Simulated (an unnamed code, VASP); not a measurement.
## Ta2AlC2N in VASP and in the unnamed code

```
Ta Al C N
1.0
     3.87978    0.00000    0.00000
     0.00000    3.87978    0.00000
     0.00000    0.00000    4.98040
Ta Al C N
2 1 2 1
Direct
  0.50000 0.50000 0.27880
  0.50000 0.50000 0.72120
  0.00000 0.00000 0.50000
  0.00000 0.50000 0.00000
  0.50000 0.00000 0.00000
  0.00000 0.00000 0.00000
```

Change from the starting cell: species swapped into the PrSi2Mo2C type (P4/mmm, No. 123).

Alike in both runs: task relaxation of cell and atoms; functional PBE; k mesh 4 × 4 × 4; occupations gaussian, width 0.1 eV; no spin polarisation.

```csv
,VASP,unnamed code
version,VASP 6.6.1,unnamed code
potentials or method,"VASP PAW PBE potentials, release 64 (Ta_pv, Al, C, N)","scalar-relativistic, plane waves, PAW"
plane-wave cutoff (eV),600,420
valence electrons in the cell,38,42
```

```csv
,VASP,unnamed code,unnamed code less VASP
"gap on the k mesh at the Fermi level, each at its own relaxed structure (eV)",none,none,-
relaxed volume (Å³/atom),12.35,12.35,-0.001
relaxed cell length with the largest relative difference (Å),5.777,5.778,+0.0011
energy change over the relaxation (meV/atom),-522,-522,+0.1
```

A gap of «none» marks a metal or a gap that the smearing closes. The two sets of potentials don't hold the same shells in valence.

Caveats: the k mesh is coarse (spacing up to 0.40 Å⁻¹), so the values aren't converged. Spin-orbit coupling is left out, which matters for the levels of Ta.

Run times:

- unnamed code: 78 s of wall time on 1 thread of an Intel Xeon at 2.5 GHz (Skylake/Cascade Lake), started by `dft run input.yaml --threads 1 --pin off --max-ram 2560MiB --backend cpu --events-out ev --progress --plain --runs-dir out`.

Each time is that of a single run on a host shared with other jobs, which can slow it. The unnamed code's time covers its whole relaxation, of 11 steps. The unnamed code was a development build. These times show the scale of the cost.
